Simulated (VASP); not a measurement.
VASP runs on Pt (fcc) share one base input (PBE GGA, plane waves, VASP's PBE PAW potentials (set 64)) and change the settings named in each case.

INCAR:
```
SYSTEM = Pt
PREC = Accurate; ENCUT = 400; LREAL = .FALSE.
LASPH = .TRUE.
EDIFF = 1E-6; NELM = 100; ALGO = Normal
LMAXMIX = 6
ISMEAR = 1; SIGMA = 0.1
GGA = PE
ISIF = 2
LWAVE = .FALSE.; LCHARG = .FALSE.
```

**KPOINTS**
```
Automatic mesh
0
Gamma
14 14 14
0 0 0
```

### POSCAR
```
Pt
1
    0.0000000000     2.0160910000     2.0035670000
    1.9565410000     0.0000000000     2.0035670000
    1.9565410000     2.0160910000     0.0000000000
Pt
1
Direct
  0.0000000000   0.0000000000   0.0000000000
```

POTCAR, in this order: Pt (PBE.64 set). Program: vasp_std.

```csv
change,E(σ→0) (eV/atom),−TS (eV)
base run,-6.1005,0.0000
"ISMEAR = 0, NELECT = 9.5, SIGMA = 0.05",-11.1218,-0.0033
"ISMEAR = 0, NELECT = 9.9, SIGMA = 0.05",-7.1294,-0.0024
"ISMEAR = 0, NELECT = 9.98, SIGMA = 0.05",[?],[?]
"ISMEAR = 0, NELECT = 10.02, SIGMA = 0.05",-5.8930,-0.0024
"ISMEAR = 0, NELECT = 10.1, SIGMA = 0.05",-5.0579,-0.0024
"ISMEAR = 0, NELECT = 10.5, SIGMA = 0.05",-0.7363,-0.0012
```

Fill in the missing entries.

- ISMEAR = 0, NELECT = 9.98, SIGMA = 0.05, E(σ→0) (eV/atom): -6.3074
- ISMEAR = 0, NELECT = 9.98, SIGMA = 0.05, −TS (eV): -0.0023

Charged cells carry a uniform compensating background. Their total energies depend on the arbitrary zero of the average potential, so the fall in energy as electrons are removed doesn't mean that charged Pt is more stable. Unless said otherwise, spin-orbit coupling is left out, though it shifts the bands of the heavy elements here.

Left out are runs that ran out of time, are held back, or changed the cell or the kind of run, fixed moments of cells without a moment, rows past the twelfth, gaps on odd meshes, pressures of charged cells and columns that move by less than the noise.

The compound is Pt in the fcc structure. The cell was not relaxed at this level, it is distorted from the ideal structure.
